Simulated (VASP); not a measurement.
# BiPt (F-43m) in VASP: further runs

The runs below take BiPt through single point, with PBE, LDA.

Everything below comes from runs of VASP 6.6.1. Logs are shortened: lines on timing, memory, paths and dates and some standing lists are left out, and cuts for length are marked.

### 1 The cell of the first run

It takes space group F-43m (No. 216, cubic). Conventional cell: a = 6.157 Å, b = 6.157 Å, c = 6.157 Å, α = 90.00°, β = 90.00°, γ = 90.00°. Within 3.5 Å of Pt (site symmetry -43m) lie 4 Bi at 2.67 Å. Bi (site symmetry -43m) has 4 Pt at 2.67 Å within 3.5 Å.

### 2 Single point, PBE (29.18 Å³/atom)

The input, INCAR:

```
PREC = Accurate
ENCUT = 500
EDIFF = 1E-6
ISMEAR = 0
SIGMA = 0.05
LREAL = False
LASPH = True
NELM = 120
ALGO = Normal
ISIF = 2
LWAVE = False
LCHARG = False
GGA = PE
NBANDS = 20
GGA_COMPAT = False
```

The input, KPOINTS:

```
regular mesh
0
Gamma
  10 10 10
```

The input, POSCAR:

```
BiPt
1.0
    0.0000000000      3.0786978521      3.0786978521
    3.0786978521      0.0000000000      3.0786978521
    3.0786978521      3.0786978521      0.0000000000
Pt Bi
1 1
Direct
    0.0000000000      0.0000000000      0.0000000000
    0.2500000000      0.2500000000      0.2500000000
```

Potentials or basis: VASP PAW PBE potentials, release 64 (Pt, Bi_d).

Command:

```
$ cat potpaw_PBE.64/Pt/POTCAR potpaw_PBE.64/Bi_d/POTCAR > POTCAR
$ mpirun -np 1 vasp_std > vasp.out
```

OUTCAR:

```text
PREC = Accurate
   ENCUT = 500
   EDIFF = 1E-6
   ISMEAR = 0
   LREAL = False
   LASPH = True
   NELM = 120
   ISIF = 2
   GGA = PE

 ion  position               nearest neighbor table
   1  0.000  0.000  0.000-   2 2.67   2 2.67   2 2.67   2 2.67
   2  0.250  0.250  0.250-   1 2.67   1 2.67   1 2.67   1 2.67

  LATTYP: Found a face centered cubic cell.
 ALAT       =     6.1573957042

  Lattice vectors:

 A1 = (   0.0000000000,   3.0786978521,   3.0786978521)
 A2 = (   3.0786978521,   0.0000000000,   3.0786978521)
 A3 = (   3.0786978521,   3.0786978521,   0.0000000000)

Analysis of symmetry for initial positions (statically):
=====================================================================
 Subroutine PRICEL returns:
 Original cell was already a primitive cell.

 Routine SETGRP: Setting up the symmetry group for a
 face centered cubic supercell.

 Subroutine GETGRP returns: Found 24 space group operations
 (whereof 24 operations were pure point group operations)
 out of a pool of 48 trial point group operations.

The static configuration has the point symmetry T_d .

Analysis of symmetry for dynamics (positions and initial velocities):
=====================================================================
 Subroutine PRICEL returns:
 Original cell was already a primitive cell.

 Routine SETGRP: Setting up the symmetry group for a
 face centered cubic supercell.

 Subroutine GETGRP returns: Found 24 space group operations
 (whereof 24 operations were pure point group operations)
 out of a pool of 48 trial point group operations.

The dynamic configuration has the point symmetry T_d .

 Subroutine INISYM returns: Found 24 space group operations
 (whereof 24 operations are pure point group operations),
 and found     1 'primitive' translations

----------------------------------------------------------------------------------------

                                     Primitive cell

  volume of cell :      58.3621

  direct lattice vectors                    reciprocal lattice vectors
     0.000000000  3.078697852  3.078697852    -0.162406324  0.162406324  0.162406324
     3.078697852  0.000000000  3.078697852     0.162406324 -0.162406324  0.162406324
     3.078697852  3.078697852  0.000000000     0.162406324  0.162406324 -0.162406324

  length of vectors
     4.353936257  4.353936257  4.353936257     0.281296004  0.281296004  0.281296004

  position of ions in fractional coordinates (direct lattice)
     0.000000000  0.000000000  0.000000000
     0.250000000  0.250000000  0.250000000

  ion indices of the primitive-cell ions
   primitive index   ion index
                 1           1
                 2           2

----------------------------------------------------------------------------------------

 KPOINTS: regular mesh

Automatic generation of k-mesh.
 Grid dimensions read from file:
 generate k-points for:   10   10   10

 Generating k-lattice:

  Cartesian coordinates                     Fractional coordinates (reciprocal lattice)
    -0.016240632  0.016240632  0.016240632     0.100000000  0.000000000  0.000000000
     0.016240632 -0.016240632  0.016240632     0.000000000  0.100000000  0.000000000
     0.016240632  0.016240632 -0.016240632     0.000000000  0.000000000  0.100000000

  Length of vectors
     0.028129600  0.028129600  0.028129600

  Shift w.r.t. Gamma in fractional coordinates (k-lattice)
     0.000000000  0.000000000  0.000000000

 Subroutine IBZKPT returns following result:
 ===========================================

 Found     47 irreducible k-points:

 Following reciprocal coordinates:
            Coordinates               Weight
  0.000000  0.000000  0.000000      1.000000
  0.100000  0.000000  0.000000      8.000000
  0.200000  0.000000  0.000000      8.000000
  0.300000  0.000000  0.000000      8.000000
  0.400000  0.000000  0.000000      8.000000
  0.500000  0.000000  0.000000      4.000000
[... 16 lines left out ...]
  0.300000  0.300000  0.000000      6.000000
  0.400000  0.300000  0.000000     24.000000
 [... further k-points ...]
   k-points           NKPTS =     47   k-points in BZ     NKDIM =     47   number of bands    NBANDS=     20
   number of dos      NEDOS =    301   number of ions     NIONS =      2
   total plane-waves  NPLWV =  32768
   dimension x,y,z NGX =    32 NGY =   32 NGZ =   32
   dimension x,y,z NGXF=    64 NGYF=   64 NGZF=   64
   ions per type =               1   1
   NGX,Y,Z   is equivalent  to a cutoff of  12.22, 12.22, 12.22 a.u.
   NGXF,Y,Z  is equivalent  to a cutoff of  24.44, 24.44, 24.44 a.u.
 SYSTEM =  unknown system
   PREC   = accura    normal or accurate (medium, high low for compatibility)
   ISTART =      0    job   : 0-new  1-cont  2-samecut
   ICHARG =      2    charge: 1-file 2-atom 10-const
   ISPIN  =      1    spin polarized calculation?
   LNONCOLLINEAR =      F non collinear calculations
   LSORBIT =      F    spin-orbit coupling
   LASPH  =      T    aspherical Exc in radial PAW
   ENCUT  =  500.0 eV  36.75 Ry    6.06 a.u.   7.94  7.94  7.94*2*pi/ulx,y,z
   NELM   =    120;   NELMIN=  2; NELMDL= -5     # of ELM steps
   EDIFF  = 0.1E-05   stopping-criterion for ELM
   LREAL  =      F    real-space projection
   EDIFFG = 0.1E-04   stopping-criterion for IOM
   NSW    =      0    number of steps for IOM
   IBRION =     -1    ionic relax: 0-MD 1-quasi-New 2-CG
   NFREE  =      0    steps in history (QN), initial steepest desc. (CG)
   ISIF   =      2    stress and relaxation
   ISYM   =      2    0-nonsym 1-usesym 2-fastsym
   POTIM  = 0.5000    time-step for ionic-motion
   TEBEG  =    0.0;   TEEND  =   0.0 temperature during run
   PSTRESS=    0.0 pullay stress
   NELECT =      25.0000    total number of electrons
   NUPDOWN=      -1.0000    fix difference up-down
   EMIN   =  10.00;   EMAX   =-10.00  energy-range for DOS
   EFERMI =   0.00;   METHOD = LEGACY
   ISMEAR =     0;   SIGMA  =   0.05  broadening in eV -4-tet -1-fermi 0-gaus
   EFERMI_NEDOS =   21; number of points for ismear=-14 and -15
   IALGO  =     38    algorithm
   IMIX   =      4    mixing-type and parameters
     AMIX     =   0.40;   BMIX     =  1.00
     AMIX_MAG =   1.60;   BMIX_MAG =  1.00
  volume/ion in A,a.u.               =      29.18       196.92
  Fermi-wavevector in a.u.,A,eV,Ry     =   1.234083  2.332079 20.721146  1.522961
  Thomas-Fermi vector in A             =   2.368788
   LORBIT       =      0    0 simple, 1 ext, 2 COOP (PROOUT), +10 PAW based schemes
   GGA     = PE    functional components
   LHFCALC =     F    Hartree Fock is set to
   AEXX    =    0.0000 exact exchange contribution
   IVDW    =     0    specifies the selected vdW correction
   LEPSILON=     F    determine dielectric tensor
   LRPA    =     F    only Hartree local field effects (RPA)
 non-spin polarized calculation
 Gauss-broadening in eV      SIGMA  =   0.05
  energy-cutoff  :      500.00
  volume of cell :       58.36
 maximum number of plane-waves:      1524
   NGX = 15   NGY = 15   NGZ = 15

 number of electron      24.9999996 magnetization

 Free energy of the ion-electron system (eV)
  ---------------------------------------------------
  ext. energy  EPLUGINS =         0.00000000
  ---------------------------------------------------
  free energy    TOTEN  =        -9.70984550 eV

  energy without entropy =       -9.70761287  energy(sigma->0) =       -9.70872918

 E-fermi :   5.9050     XC(G=0):  -9.8209

 val. band max:        5.8861474845   @ k =  -0.4000   0.4000   0.1000
 cond. band min:       5.9349857264   @ k =   0.3000   0.2000   0.1000
 fundamental gap:      0.0488382419
 Fermi energy:         5.9050281691

 k-point     1 :       0.0000    0.0000    0.0000
  band No.  band energies     occupation
      1     -16.8896      2.00000
      2     -16.8896      2.00000
      3     -16.8896      2.00000
      4     -16.8451      2.00000
      5     -16.8451      2.00000
      6      -6.2065      2.00000
[... 12 lines left out ...]
     19      13.4929      0.00000
     20      16.3210      0.00000

 k-point     2 :       0.1000    0.0000    0.0000
  band No.  band energies     occupation
      1     -16.8905      2.00000
      2     -16.8893      2.00000
      3     -16.8893      2.00000
      4     -16.8446      2.00000
      5     -16.8446      2.00000
      6      -6.1319      2.00000
[... 12 lines left out ...]
     19      14.4625      0.00000
     20      16.1290      0.00000

 k-point     3 :       0.2000    0.0000    0.0000
  band No.  band energies     occupation
      1     -16.8930      2.00000
      2     -16.8885      2.00000
      3     -16.8885      2.00000
      4     -16.8434      2.00000
      5     -16.8434      2.00000
      6      -5.9262      2.00000
[... 12 lines left out ...]
     19      14.6118      0.00000
     20      16.1747      0.00000

 k-point     4 :       0.3000    0.0000    0.0000
  band No.  band energies     occupation
      1     -16.8962      2.00000
      2     -16.8875      2.00000
      3     -16.8875      2.00000
      4     -16.8420      2.00000
      5     -16.8420      2.00000
      6      -5.6474      2.00000
[... 12 lines left out ...]
     19      14.5187      0.00000
     20      16.5879      0.00000

 k-point     5 :       0.4000    0.0000    0.0000
  band No.  band energies     occupation
      1     -16.8988      2.00000
      2     -16.8865      2.00000
      3     -16.8865      2.00000
      4     -16.8410      2.00000
      5     -16.8410      2.00000
      6      -5.3972      2.00000
[... 12 lines left out ...]
     19      15.8679      0.00000
     20      17.3434      0.00000
[... 353 lines left out ...]
      6      -5.3122      2.00000
[... 12 lines left out ...]
     19      16.3312      0.00000
     20      16.8960      0.00000

 k-point    22 :      -0.2000    0.2000    0.0000
  band No.  band energies     occupation
      1     -16.8955      2.00000
      2     -16.8883      2.00000
      3     -16.8878      2.00000
      4     -16.8422      2.00000
      5     -16.8410      2.00000
      6      -5.5506      2.00000
[... 12 lines left out ...]
     19      15.7381      0.00000
     20      16.9283      0.00000

 k-point    23 :       0.3000    0.3000    0.0000
  band No.  band energies     occupation
      1     -16.9037      2.00000
      2     -16.8838      2.00000
      3     -16.8838      2.00000
      4     -16.8466      2.00000
      5     -16.8362      2.00000
      6      -5.4517      2.00000
[... 12 lines left out ...]
     19      15.7366      0.00000
     20      18.9887      0.00000

 k-point    24 :       0.4000    0.3000    0.0000
  band No.  band energies     occupation
      1     -16.9054      2.00000
      2     -16.8837      2.00000
      3     -16.8828      2.00000
      4     -16.8466      2.00000
      5     -16.8347      2.00000
      6      -5.2491      2.00000
[... 12 lines left out ...]
     19      17.3133      0.00000
     20      18.8213      0.00000

 [... further k-points ...]

------------------------ aborting loop because EDIFF is reached ----------------------------------------

  FORCE on cell =-STRESS in cart. coord.  units (eV):
  Direction    XX          YY          ZZ          XY          YZ          ZX
  --------------------------------------------------------------------------------------
  -------------------------------------------------------------------------------------
  Total        1.0641628      1.0641628      1.0641628      0.0000000      0.0000000      0.0000000
  in kB       29.2137600     29.2137600     29.2137600      0.0000000      0.0000000      0.0000000
  external PRESSURE =      29.2137600 kB  Pullay stress =       0.0000000 kB

 VOLUME and BASIS-vectors are now :
 -----------------------------------------------------------------------------
  energy-cutoff  :      500.00
  volume of cell :       58.36
      direct lattice vectors                 reciprocal lattice vectors
     0.000000000  3.078697852  3.078697852    -0.162406324  0.162406324  0.162406324
     3.078697852  0.000000000  3.078697852     0.162406324 -0.162406324  0.162406324
     3.078697852  3.078697852  0.000000000     0.162406324  0.162406324 -0.162406324

 POSITION                                       TOTAL-FORCE (eV/Angst)
 -----------------------------------------------------------------------------------
      0.00000      0.00000      0.00000         0.000000      0.000000      0.000000
      1.53935      1.53935      1.53935        -0.000000     -0.000000     -0.000000
 -----------------------------------------------------------------------------------
    total drift:                                0.000000      0.000000      0.000000

  FREE ENERGIE OF THE ION-ELECTRON SYSTEM (eV)
  ---------------------------------------------------
  free  energy   TOTEN  =        -9.7098455039 eV

  energy  without entropy=       -9.7076128652  energy(sigma->0) =       -9.70872918
```

It took 26 s on 1 thread of Intel Xeon 8481C, shared host; peak memory 0.21 GiB.

Results:

```yaml
Free_energy: -9.7098 eV
Pressure: 2.9 GPa
Band_gap_on_the_k_mesh: zero (an odd number of electrons rules out a gap without spin polarisation)
```

Levels at points of the mesh, in eV from the Fermi level:
```
           k point  band 9  band 10  band 11  band 12  band 13  band 14  band 15  band 16
(0.00, 0.00, 0.00)   -4.09    -2.64    -2.64     1.84     3.97     3.97     3.97     6.30
(0.50, 0.00, 0.00)   -3.83    -2.59    -2.59    -2.38     1.90     1.90     3.16     7.51
(0.50, 0.50, 0.00)   -3.14    -2.57    -2.52    -2.27    -0.48    -0.48     4.22     4.55
```

Caveat: spin-orbit coupling is left out, which moves the levels of the heavy elements.

### 3 Single point, LDA

This run uses another cell than the first one, of 30.40 Å³/atom.

The input, INCAR:

```
ALGO = Normal
EDIFF = 1E-6
ENCUT = 500
GGA = CA
GGA_COMPAT = False
ISIF = 2
ISMEAR = 0
LASPH = True
LCHARG = False
LREAL = False
LWAVE = False
NBANDS = 20
NELM = 120
PREC = Accurate
SIGMA = 0.05
```

The input, KPOINTS:

```
k-points
0
Gamma
  10 10 10
```

The input, POSCAR:

```
BiPt
1.0
    0.0000000000      3.1208770366      3.1208770366
    3.1208770366      0.0000000000      3.1208770366
    3.1208770366      3.1208770366      0.0000000000
Pt Bi
1 1
Direct
    0.0000000000      0.0000000000      0.0000000000
    0.2500000000      0.2500000000      0.2500000000
```

Potentials or basis: VASP PAW LDA potentials, release 64 (Pt, Bi_d).

Command:

```
$ cat potpaw_LDA.64/Pt/POTCAR potpaw_LDA.64/Bi_d/POTCAR > POTCAR
$ mpirun -np 1 vasp_std > vasp.out
```

OUTCAR:

```text
EDIFF = 1E-6
   ENCUT = 500
   GGA = CA
   ISIF = 2
   ISMEAR = 0
   LASPH = True
   LREAL = False
   NELM = 120
   PREC = Accurate

 ion  position               nearest neighbor table
   1  0.000  0.000  0.000-   2 2.70   2 2.70   2 2.70   2 2.70
   2  0.250  0.250  0.250-   1 2.70   1 2.70   1 2.70   1 2.70

  LATTYP: Found a face centered cubic cell.
 ALAT       =     6.2417540732

  Lattice vectors:

 A1 = (   0.0000000000,   3.1208770366,   3.1208770366)
 A2 = (   3.1208770366,   0.0000000000,   3.1208770366)
 A3 = (   3.1208770366,   3.1208770366,   0.0000000000)

Analysis of symmetry for initial positions (statically):
=====================================================================
 Subroutine PRICEL returns:
 Original cell was already a primitive cell.

 Routine SETGRP: Setting up the symmetry group for a
 face centered cubic supercell.

 Subroutine GETGRP returns: Found 24 space group operations
 (whereof 24 operations were pure point group operations)
 out of a pool of 48 trial point group operations.

The static configuration has the point symmetry T_d .

[... 156 lines left out ...]
  free energy    TOTEN  =       -11.51220665 eV

  energy without entropy =      -11.51036966  energy(sigma->0) =      -11.51128815

 E-fermi :   5.1775     XC(G=0):  -9.9330

 val. band max:        5.1314984358   @ k =   0.3000   0.2000   0.1000
 cond. band min:       5.1846709912   @ k =  -0.4000   0.4000   0.1000
 fundamental gap:      0.0531725554
 Fermi energy:         5.1775437062

 k-point     1 :       0.0000    0.0000    0.0000
  band No.  band energies     occupation
      1     -17.4957      2.00000
      2     -17.4957      2.00000
      3     -17.4957      2.00000
      4     -17.4536      2.00000
      5     -17.4536      2.00000
      6      -6.7254      2.00000
[... 541 lines left out ...]
     19      16.2469      0.00000
     20      17.8946      0.00000

 [... further k-points ...]

------------------------ aborting loop because EDIFF is reached ----------------------------------------

  FORCE on cell =-STRESS in cart. coord.  units (eV):
  Direction    XX          YY          ZZ          XY          YZ          ZX
  --------------------------------------------------------------------------------------
  -------------------------------------------------------------------------------------
  Total       -1.9470823     -1.9470823     -1.9470823      0.0000000      0.0000000      0.0000000
  in kB      -51.3138881    -51.3138881    -51.3138881      0.0000000      0.0000000      0.0000000
  external PRESSURE =     -51.3138881 kB  Pullay stress =       0.0000000 kB

 VOLUME and BASIS-vectors are now :
 -----------------------------------------------------------------------------
  energy-cutoff  :      500.00
  volume of cell :       60.79
      direct lattice vectors                 reciprocal lattice vectors
     0.000000000  3.120877037  3.120877037    -0.160211375  0.160211375  0.160211375
     3.120877037  0.000000000  3.120877037     0.160211375 -0.160211375  0.160211375
     3.120877037  3.120877037  0.000000000     0.160211375  0.160211375 -0.160211375

 POSITION                                       TOTAL-FORCE (eV/Angst)
 -----------------------------------------------------------------------------------
      0.00000      0.00000      0.00000        -0.000000     -0.000000     -0.000000
      1.56044      1.56044      1.56044         0.000000      0.000000      0.000000
 -----------------------------------------------------------------------------------
    total drift:                                0.000000      0.000000      0.000000

  FREE ENERGIE OF THE ION-ELECTRON SYSTEM (eV)
  ---------------------------------------------------
  free  energy   TOTEN  =       -11.5122066548 eV

  energy  without entropy=      -11.5103696551  energy(sigma->0) =      -11.51128815
```

OSZICAR:

```text
N       E                     dE             d eps       ncg     rms          rms(c)
DAV:   1     0.212514106683E+03    0.21251E+03   -0.12243E+04  1904   0.128E+03
DAV:   2     0.407125300829E+01   -0.20844E+03   -0.19965E+03  1932   0.360E+02
DAV:   3    -0.112665338646E+02   -0.15338E+02   -0.15194E+02  2244   0.103E+02
DAV:   4    -0.116798119747E+02   -0.41328E+00   -0.41298E+00  2180   0.172E+01
DAV:   5    -0.116977045892E+02   -0.17893E-01   -0.17892E-01  2624   0.344E+00    0.482E+00
DAV:   6    -0.115625690949E+02    0.13514E+00   -0.48819E-01  2156   0.454E+00    0.238E+00
DAV:   7    -0.115251839128E+02    0.37385E-01   -0.74972E-02  2304   0.227E+00    0.141E+00
DAV:   8    -0.115125179878E+02    0.12666E-01   -0.33017E-02  2176   0.128E+00    0.223E-01
DAV:   9    -0.115122195985E+02    0.29839E-03   -0.21994E-03  2476   0.576E-01    0.559E-02
DAV:  10    -0.115122053673E+02    0.14231E-04   -0.18219E-04  2500   0.141E-01    0.243E-02
DAV:  11    -0.115122066860E+02   -0.13187E-05   -0.14615E-05  2292   0.313E-02    0.446E-03
DAV:  12    -0.115122066548E+02    0.31189E-07   -0.58176E-07  1472   0.654E-03
   1 F= -.11512207E+02 E0= -.11511288E+02  d E =-.183700E-02
```

stdout:

```text
POSCAR found type information on POSCAR PtBi
 POSCAR found :  2 types and       2 ions
 scaLAPACK will be used
 LDA part: xc-table for (Slater(with rela. corr.)+CA(PZ))
 , standard interpolation
 POSCAR, INCAR and KPOINTS ok, starting setup
 FFT: planning ... GRIDC
 FFT: planning ... GRID_SOFT
 FFT: planning ... GRID
 WAVECAR not read
 entering main loop
```

It took 24 s on 1 thread of Intel Xeon (Emerald Rapids), shared host; peak memory 0.19 GiB.

Results:

| Quantity | Value |
| --- | --- |
| Free energy | -11.5122 eV |
| Pressure | -5.1 GPa |
| Band gap on the k mesh | zero (an odd number of electrons rules out a gap without spin polarisation) |

Levels at points of the mesh, in eV from the Fermi level:
| k point | band 8 | band 9 | band 10 | band 11 | band 12 | band 13 | band 14 | band 15 | band 16 | band 17 |
| --- | --- | --- | --- | --- | --- | --- | --- | --- | --- | --- |
| (0.00, 0.00, 0.00) | -3.90 | -3.90 | -2.48 | -2.48 | 1.61 | 3.75 | 3.75 | 3.75 | 6.20 | 6.20 |
| (0.50, 0.00, 0.00) | -3.64 | -3.64 | -2.44 | -2.44 | -2.26 | 1.82 | 1.82 | 2.98 | 7.35 | 7.35 |
| (0.50, 0.50, 0.00) | -3.00 | -3.00 | -2.41 | -2.39 | -2.15 | -0.43 | -0.43 | 4.11 | 4.43 | 11.35 |

Caveat: the cell stands under tension; spin-orbit coupling is left out, which moves the levels of the heavy elements.

The gap in the log of VASP goes by the Fermi energy; the results here count the filled bands.